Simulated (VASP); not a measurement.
# SnAs (Fm-3m) in VASP: notebook

SnAs is run at these levels: r2SCAN; tasks: electric field gradients.

Everything below comes from runs of VASP 6.6.1. Logs are shortened: lines on timing, memory, paths and dates and some standing lists are left out, and cuts for length are marked.

## (1) The cell of the first run

Symmetry: Fm-3m, No. 225, cubic system. Conventional cell: a = 5.044 Å, b = 5.044 Å, c = 5.044 Å, α = 90.00°, β = 90.00°, γ = 90.00°. Within 3.3 Å of Sn (site symmetry m-3m) lie 6 As at 2.52 Å. Within 3.3 Å of As (site symmetry m-3m) lie 6 Sn at 2.52 Å.

## (2) Electric field gradients, r2SCAN (16.04 Å³/atom)

POSCAR reads:

```
SnAs
1.0
    0.0000000000      2.5220913170      2.5220913170
    2.5220913170      0.0000000000      2.5220913170
    2.5220913170      2.5220913170      0.0000000000
Sn As
1 1
Direct
    0.0000000000      0.0000000000      0.0000000000
    0.5000000000      0.5000000000      0.5000000000
```

INCAR.step1 reads:

```
PREC = Accurate ; ENCUT = 520
ISMEAR = -1 ; SIGMA = 0.05
LREAL = F ; LASPH = T
NELM = 60 ; NBANDS = 16
GGA = PE ; ALGO = Normal
EDIFF = 1E-4 ; LWAVE = T
LCHARG = F
```

INCAR.step2 reads:

```
PREC = Accurate ; ENCUT = 520
EDIFF = 1E-8 ; ISMEAR = -1
SIGMA = 0.05 ; LREAL = F
LASPH = T ; NELM = 60
ALGO = Normal ; ISIF = 2
LWAVE = F ; LCHARG = F
METAGGA = R2SCAN ; LMIXTAU = T
LEFG = T ; NBANDS = 16
ISTART = 1
```

KPOINTS reads:

```
Automatic mesh
0
Gamma
  11 11 11
```

Potentials or basis: VASP PAW PBE potentials, release 64 (Sn_d, As).

On the command line:

```console
$ cat potpaw_PBE.64/Sn_d/POTCAR potpaw_PBE.64/As/POTCAR > POTCAR
$ cp INCAR.step1 INCAR
$ mpirun -np 1 vasp_std > vasp.out
$ cp INCAR.step2 INCAR
$ mpirun -np 1 vasp_std > vasp.out
```

OUTCAR:

```text
PREC = Accurate
   ENCUT = 520
   EDIFF = 1E-8
   ISMEAR = -1
   LREAL = F
   LASPH = T
   NELM = 60
   ISIF = 2
   METAGGA = R2SCAN
   ISTART = 1

 ion  position               nearest neighbor table
   1  0.000  0.000  0.000-   2 2.52   2 2.52   2 2.52   2 2.52   2 2.52   2 2.52
   2  0.500  0.500  0.500-   1 2.52   1 2.52   1 2.52   1 2.52   1 2.52   1 2.52

  LATTYP: Found a face centered cubic cell.
 ALAT       =     5.0441826340

  Lattice vectors:

 A1 = (   0.0000000000,   2.5220913170,   2.5220913170)
 A2 = (   2.5220913170,   0.0000000000,   2.5220913170)
 A3 = (   2.5220913170,   2.5220913170,   0.0000000000)

Analysis of symmetry for initial positions (statically):
=====================================================================
 Subroutine PRICEL returns:
 Original cell was already a primitive cell.

 Routine SETGRP: Setting up the symmetry group for a
 face centered cubic supercell.

 Subroutine GETGRP returns: Found 48 space group operations
 (whereof 48 operations were pure point group operations)
 out of a pool of 48 trial point group operations.

The static configuration has the point symmetry O_h .

Analysis of symmetry for dynamics (positions and initial velocities):
=====================================================================
 Subroutine PRICEL returns:
 Original cell was already a primitive cell.

 Routine SETGRP: Setting up the symmetry group for a
 face centered cubic supercell.

 Subroutine GETGRP returns: Found 48 space group operations
 (whereof 48 operations were pure point group operations)
 out of a pool of 48 trial point group operations.

The dynamic configuration has the point symmetry O_h .

 Subroutine INISYM returns: Found 48 space group operations
 (whereof 48 operations are pure point group operations),
 and found     1 'primitive' translations

----------------------------------------------------------------------------------------

                                     Primitive cell

  volume of cell :      32.0858

  direct lattice vectors                    reciprocal lattice vectors
     0.000000000  2.522091317  2.522091317    -0.198248175  0.198248175  0.198248175
     2.522091317  0.000000000  2.522091317     0.198248175 -0.198248175  0.198248175
     2.522091317  2.522091317  0.000000000     0.198248175  0.198248175 -0.198248175

  length of vectors
     3.566775746  3.566775746  3.566775746     0.343375911  0.343375911  0.343375911

  position of ions in fractional coordinates (direct lattice)
     0.000000000  0.000000000  0.000000000
     0.500000000  0.500000000  0.500000000

  ion indices of the primitive-cell ions
   primitive index   ion index
                 1           1
                 2           2

----------------------------------------------------------------------------------------

 KPOINTS: Automatic mesh

Automatic generation of k-mesh.
 Grid dimensions read from file:
 generate k-points for:   11   11   11

 Generating k-lattice:

  Cartesian coordinates                     Fractional coordinates (reciprocal lattice)
    -0.018022561  0.018022561  0.018022561     0.090909091  0.000000000  0.000000000
     0.018022561 -0.018022561  0.018022561     0.000000000  0.090909091  0.000000000
     0.018022561  0.018022561 -0.018022561     0.000000000  0.000000000  0.090909091

  Length of vectors
     0.031215992  0.031215992  0.031215992

  Shift w.r.t. Gamma in fractional coordinates (k-lattice)
     0.000000000  0.000000000  0.000000000

 Subroutine IBZKPT returns following result:
 ===========================================

 Found     56 irreducible k-points:

 Following reciprocal coordinates:
            Coordinates               Weight
  0.000000  0.000000  0.000000      1.000000
  0.090909  0.000000  0.000000      8.000000
  0.181818  0.000000  0.000000      8.000000
  0.272727  0.000000  0.000000      8.000000
  0.363636  0.000000  0.000000      8.000000
  0.454545  0.000000  0.000000      8.000000
[... 16 lines left out ...]
 -0.272727  0.181818  0.000000     24.000000
 -0.181818  0.181818  0.000000     12.000000
 [... further k-points ...]
   k-points           NKPTS =     56   k-points in BZ     NKDIM =     56   number of bands    NBANDS=     16
   number of dos      NEDOS =    301   number of ions     NIONS =      2
   total plane-waves  NPLWV =  21952
   dimension x,y,z NGX =    28 NGY =   28 NGZ =   28
   dimension x,y,z NGXF=    56 NGYF=   56 NGZF=   56
   ions per type =               1   1
   NGX,Y,Z   is equivalent  to a cutoff of  13.05, 13.05, 13.05 a.u.
   NGXF,Y,Z  is equivalent  to a cutoff of  26.10, 26.10, 26.10 a.u.
 SYSTEM =  unknown system
   PREC   = accura    normal or accurate (medium, high low for compatibility)
   ISTART =      1    job   : 0-new  1-cont  2-samecut
   ICHARG =      0    charge: 1-file 2-atom 10-const
   ISPIN  =      1    spin polarized calculation?
   LNONCOLLINEAR =      F non collinear calculations
   LSORBIT =      F    spin-orbit coupling
   LASPH  =      T    aspherical Exc in radial PAW
   ENCUT  =  520.0 eV  38.22 Ry    6.18 a.u.   6.63  6.63  6.63*2*pi/ulx,y,z
   NELM   =     60;   NELMIN=  2; NELMDL=  0     # of ELM steps
   EDIFF  = 0.1E-07   stopping-criterion for ELM
   LREAL  =      F    real-space projection
   EDIFFG = 0.1E-06   stopping-criterion for IOM
   NSW    =      0    number of steps for IOM
   IBRION =     -1    ionic relax: 0-MD 1-quasi-New 2-CG
   NFREE  =      0    steps in history (QN), initial steepest desc. (CG)
   ISIF   =      2    stress and relaxation
   ISYM   =      2    0-nonsym 1-usesym 2-fastsym
   POTIM  = 0.5000    time-step for ionic-motion
   TEBEG  =    0.0;   TEEND  =   0.0 temperature during run
   PSTRESS=    0.0 pullay stress
   NELECT =      19.0000    total number of electrons
   NUPDOWN=      -1.0000    fix difference up-down
   EMIN   =  10.00;   EMAX   =-10.00  energy-range for DOS
   EFERMI =   0.00;   METHOD = LEGACY
   ISMEAR =    -1;   SIGMA  =   0.05  broadening in eV -4-tet -1-fermi 0-gaus
   EFERMI_NEDOS =   21; number of points for ismear=-14 and -15
   IALGO  =     38    algorithm
   IMIX   =      4    mixing-type and parameters
     AMIX     =   0.40;   BMIX     =  1.00
     AMIX_MAG =   1.60;   BMIX_MAG =  1.00
  volume/ion in A,a.u.               =      16.04       108.26
  Fermi-wavevector in a.u.,A,eV,Ry     =   1.374744  2.597890 25.713944  1.889922
  Thomas-Fermi vector in A             =   2.500143
   LORBIT       =      0    0 simple, 1 ext, 2 COOP (PROOUT), +10 PAW based schemes
   METAGGA = R2SCAN    functional components
   LHFCALC =     F    Hartree Fock is set to
   AEXX    =    0.0000 exact exchange contribution
   IVDW    =     0    specifies the selected vdW correction
   LEPSILON=     F    determine dielectric tensor
   LRPA    =     F    only Hartree local field effects (RPA)
 non-spin polarized calculation
  energy-cutoff  :      520.00
  volume of cell :       32.09
 maximum number of plane-waves:       889
   NGX = 13   NGY = 13   NGZ = 13

 number of electron      19.0000001 magnetization

 Free energy of the ion-electron system (eV)
  ---------------------------------------------------
  ext. energy  EPLUGINS =         0.00000000
  ---------------------------------------------------
  free energy    TOTEN  =       -37.16870136 eV

  energy without entropy =      -37.16410601  energy(sigma->0) =      -37.16640369

 E-fermi :  13.0238     XC(G=0): -12.9872

 val. band max:       13.0106696039   @ k =  -0.2727   0.3636   0.0909
 cond. band min:      13.0807901438   @ k =  -0.4545   0.3636   0.1818
 fundamental gap:      0.0701205399
 Fermi energy:        13.0237627760

 k-point     1 :       0.0000    0.0000    0.0000
  band No.  band energies     occupation
      1     -10.4286      2.00000
      2     -10.4286      2.00000
      3     -10.3782      2.00000
      4     -10.3782      2.00000
      5     -10.3782      2.00000
      6      -5.1226      2.00000
[... 8 lines left out ...]
     15      20.2561      0.00000
     16      20.2561      0.00000

 k-point     2 :       0.0909    0.0000    0.0000
  band No.  band energies     occupation
      1     -10.4339      2.00000
      2     -10.4339      2.00000
      3     -10.3784      2.00000
      4     -10.3722      2.00000
      5     -10.3722      2.00000
      6      -4.9717      2.00000
[... 8 lines left out ...]
     15      19.5254      0.00000
     16      20.0256      0.00000

 k-point     3 :       0.1818    0.0000    0.0000
  band No.  band energies     occupation
      1     -10.4511      2.00000
      2     -10.4511      2.00000
      3     -10.3792      2.00000
      4     -10.3532      2.00000
      5     -10.3532      2.00000
      6      -4.5206      2.00000
[... 8 lines left out ...]
     15      20.0393      0.00000
     16      20.0393      0.00000

 k-point     4 :       0.2727    0.0000    0.0000
  band No.  band energies     occupation
      1     -10.4756      2.00000
      2     -10.4756      2.00000
      3     -10.3816      2.00000
      4     -10.3260      2.00000
      5     -10.3260      2.00000
      6      -3.7798      2.00000
[... 8 lines left out ...]
     15      21.2623      0.00000
     16      21.2623      0.00000
[... 324 lines left out ...]
 k-point    22 :      -0.3636    0.1818    0.0000
  band No.  band energies     occupation
      1     -10.5416      2.00000
      2     -10.4923      2.00000
      3     -10.3625      2.00000
      4     -10.3081      2.00000
      5     -10.2897      2.00000
      6      -1.5239      2.00000
[... 8 lines left out ...]
     15      22.4680      0.00000
     16      24.4748      0.00000

 k-point    23 :      -0.2727    0.1818    0.0000
  band No.  band energies     occupation
      1     -10.5086      2.00000
      2     -10.4942      2.00000
      3     -10.3656      2.00000
      4     -10.3125      2.00000
      5     -10.3110      2.00000
      6      -2.5928      2.00000
[... 8 lines left out ...]
     15      22.5735      0.00000
     16      26.5240      0.00000

 k-point    24 :      -0.1818    0.1818    0.0000
  band No.  band energies     occupation
      1     -10.4862      2.00000
      2     -10.4760      2.00000
      3     -10.3740      2.00000
      4     -10.3345      2.00000
      5     -10.3184      2.00000
      6      -3.5143      2.00000
[... 8 lines left out ...]
     15      22.3522      0.00000
     16      24.9805      0.00000

 [... further k-points ...]

------------------------ aborting loop because EDIFF is reached ----------------------------------------

  FORCE on cell =-STRESS in cart. coord.  units (eV):
  Direction    XX          YY          ZZ          XY          YZ          ZX
  --------------------------------------------------------------------------------------
  -------------------------------------------------------------------------------------
  Total       14.3435633     14.3435633     14.3435633      0.0000000      0.0000000      0.0000000
  in kB      716.2344746    716.2344746    716.2344746      0.0000000      0.0000000      0.0000000
  external PRESSURE =     716.2344746 kB  Pullay stress =       0.0000000 kB

 VOLUME and BASIS-vectors are now :
 -----------------------------------------------------------------------------
  energy-cutoff  :      520.00
  volume of cell :       32.09
      direct lattice vectors                 reciprocal lattice vectors
     0.000000000  2.522091317  2.522091317    -0.198248175  0.198248175  0.198248175
     2.522091317  0.000000000  2.522091317     0.198248175 -0.198248175  0.198248175
     2.522091317  2.522091317  0.000000000     0.198248175  0.198248175 -0.198248175

 POSITION                                       TOTAL-FORCE (eV/Angst)
 -----------------------------------------------------------------------------------
      0.00000      0.00000      0.00000         0.000000     -0.000000     -0.000000
      2.52209      2.52209      2.52209        -0.000000      0.000000      0.000000
 -----------------------------------------------------------------------------------
    total drift:                               -0.000000      0.000000      0.000000

  FREE ENERGIE OF THE ION-ELECTRON SYSTEM (eV)
  ---------------------------------------------------
  free  energy   TOTEN  =       -37.1687013644 eV

  energy  without entropy=      -37.1641060113  energy(sigma->0) =      -37.16640369

 Electric field gradients (V/A^2)
---------------------------------------------------------------------
 ion       V_xx      V_yy      V_zz      V_xy      V_xz      V_yz
---------------------------------------------------------------------
   1       0.000    -0.000     0.000     0.000     0.000     0.000
   2      -0.000    -0.000     0.000    -0.000    -0.000    -0.000
---------------------------------------------------------------------

 Electric field gradients after diagonalization (V/A^2)
 (convention: |V_zz| > |V_xx| > |V_yy|)
----------------------------------------------------------------------
 ion       V_xx      V_yy      V_zz     asymmetry (V_yy - V_xx)/ V_zz
----------------------------------------------------------------------
   1      -0.000    -0.000     0.001       0.000
   2       0.000     0.000    -0.000       0.000
----------------------------------------------------------------------

           NMR quadrupolar parameters

 Cq : quadrupolar parameter    Cq=e*Q*V_zz/h
 eta: asymmetry parameters     (V_yy - V_xx)/ V_zz
 Q  : nuclear electric quadrupole moment in mb (millibarn)
----------------------------------------------------------------------
 ion       Cq(MHz)       eta       Q (mb)
----------------------------------------------------------------------
   1       0.000       0.000       1.000
   2      -0.000       0.000       1.000
----------------------------------------------------------------------
```

It took 75 s on 1 thread of Intel Xeon 6975P-C (Granite Rapids), shared host; peak memory 0.17 GiB.

What came out:

```
Free energy                             : -37.1687 eV
Pressure                                : 71.6 GPa
Band gap on the k mesh                  : zero (an odd number of electrons rules out a gap without spin polarisation)
Largest electric field gradient by atom : under 0.05 V/Å² on every atom
```

Caveat: the cell stands under pressure; the PAW data sets were made with another functional, which shifts forces and pressure a little; spin-orbit coupling is left out, which moves the levels of the heavy elements; an odd number of electrons without spin polarisation forces a metal; a magnetic or distorted state may lie lower.

(Part 1 of 2 ends here.)

The gap in the log of VASP goes by the Fermi energy; the results here count the filled bands.